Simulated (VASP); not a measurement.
Computed with r2SCAN meta-GGA, VASP's PBE PAW potentials (set 64) (plane waves; VASP 6.6.1).

VASP input:

**KPOINTS**
```
K-points
0
Gamma
 11 11 6
0 0 0
```

File KPOINTS_OPT:
```
k-points along high-symmetry lines
6
Line-mode
Reciprocal
  0.000000   0.000000   0.000000 ! GAMMA
  0.000000   0.500000   0.000000 ! M

  0.000000   0.500000   0.000000 ! M
 -0.333333   0.666667   0.000000 ! K

 -0.333333   0.666667   0.000000 ! K
  0.000000   0.000000   0.000000 ! GAMMA

  0.000000   0.000000   0.000000 ! GAMMA
  0.000000   0.000000   0.500000 ! A

  0.000000   0.000000   0.500000 ! A
  0.000000   0.500000   0.500000 ! L

  0.000000   0.500000   0.500000 ! L
 -0.333333   0.666667   0.500000 ! H

 -0.333333   0.666667   0.500000 ! H
  0.000000   0.000000   0.500000 ! A

  0.000000   0.500000   0.500000 ! L
  0.000000   0.500000   0.000000 ! M

 -0.333333   0.666667   0.500000 ! H
 -0.333333   0.666667   0.000000 ! K
```

POSCAR:
```
MnAs
1
    1.8752658155    -3.2480551627    -0.0000000000
    1.8752658155     3.2480551627    -0.0000000000
    0.0000000000    -0.0000000000     5.6687793708
Mn As
2 2
Direct
  0.0000000000   0.0000000000   0.5000000000
  0.0000000000   0.0000000000   0.0000000000
  0.3333330000   0.6666670000   0.2500000000
  0.6666670000   0.3333330000   0.7500000000
```

### INCAR
```
ALGO  =  Normal
EDIFF  =  1E-7
ENCUT  =  400
ISIF  =  2
ISMEAR  =  -5
ISPIN  =  2
LASPH  =  .True.
LCHARG  =  .False.
LEFG  =  .True.
LMAXMIX  =  4
LMIXTAU  =  .True.
LORBIT  =  11
LREAL  =  .False.
LWAVE  =  .False.
MAGMOM  =  3.8 3.8 -0.2 -0.2
METAGGA  =  R2SCAN
NEDOS  =  601
NELM  =  100
PREC  =  Accurate
SYSTEM  =  MnAs
```

POTCAR, in this order: Mn_pv As (PBE.64 set). Program: vasp_std.

Task: Predict the energy per atom (σ→0), cell moment, band gap (over mesh and band path).

Result: 
| Item | Value |
|---|---|
| energy per atom (σ→0) | -15.216 eV/atom |
| cell moment | 7.34 μB |
| band gap (over mesh and band path) | none (metal, semimetal or under 0.01 eV) |

OSZICAR:
```
...
DAV:  17    -0.608643055112E+02   -0.11526E-04   -0.51944E-06  7418   0.144E-02    0.172E-03
DAV:  18    -0.608643057874E+02   -0.27627E-06   -0.45739E-07  7004   0.444E-03    0.695E-04
DAV:  19    -0.608643063705E+02   -0.58307E-06   -0.17210E-08  3570   0.896E-04    0.394E-04
DAV:  20    -0.608643067640E+02   -0.39347E-06   -0.17759E-08  3514   0.859E-04    0.208E-04
DAV:  21    -0.608643072181E+02   -0.45413E-06   -0.83107E-09  3494   0.607E-04    0.558E-05
DAV:  22    -0.608643072915E+02   -0.73365E-07   -0.68353E-10  3472   0.184E-04
   1 F= -.60864307E+02 E0= -.60864307E+02  d E =0.000000E+00  mag=     7.3412
       N       E                     dE             ncg
```

The compound is MnAs in the NiAs type structure. It was relaxed first.
